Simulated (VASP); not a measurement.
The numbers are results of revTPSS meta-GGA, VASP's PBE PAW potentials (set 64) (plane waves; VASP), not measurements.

The input files of a VASP run:

POSCAR:
```
AlB2
1
    1.5130044330    -2.6206000865     0.0000000000
    1.5130044330     2.6206000865     0.0000000000
    0.0000000000     0.0000000000     3.2986489600
Al B
1 2
Direct
  0.0000000000   0.0000000000   1.0000000000
  0.3333330000   0.6666670000   0.5000000000
  0.6666670000   0.3333330000   0.5000000000
```

**INCAR**
```
# general
SYSTEM =AlB2
PREC   =Accurate
ENCUT  =520   # plane-wave cut-off (eV)
LREAL  =.FALSE.   # projection in real space or not
LASPH  =.TRUE.

# electronic loop
EDIFF  =1E-7
NELM   =100   # most electronic steps
ALGO   =Normal   # blocked Davidson
LMIXTAU=.TRUE.

# smearing
ISMEAR =1
SIGMA  =0.1   # width (eV)

# functional
METAGGA=RTPSS

# ions
IBRION =2   # conjugate gradients
NSW    =30   # most ionic steps
ISIF   =4   # ions and shape, fixed volume
EDIFFG =-0.01   # ionic stop

# output
LWAVE  =.FALSE.
LCHARG =.FALSE.
```

File KPOINTS:
```
Automatic mesh
0
G
 12 12 9
0 0 0
```

POTCAR, in this order: Al B (PBE.64 set). Program: vasp_std.

### Question
What will the output report for the number of irreducible k-points (NKPTS), largest plane-wave count, number of space-group operations, FFT grid (NGX, NGY, NGZ)?

### Answer

- number of irreducible k-points (NKPTS) = 95
- largest plane-wave count = 733
- number of space-group operations = 24
- FFT grid (NGX, NGY, NGZ) = 24 × 24 × 28

The compound is AlB2 in the AlB2 type structure. This cell is one point of a volume scan, at 1.03 of the reference volume. Symmetry was kept, so distortions that lower it aren't found. The electron count is odd and the run is not spin-polarised, which forces a metal.
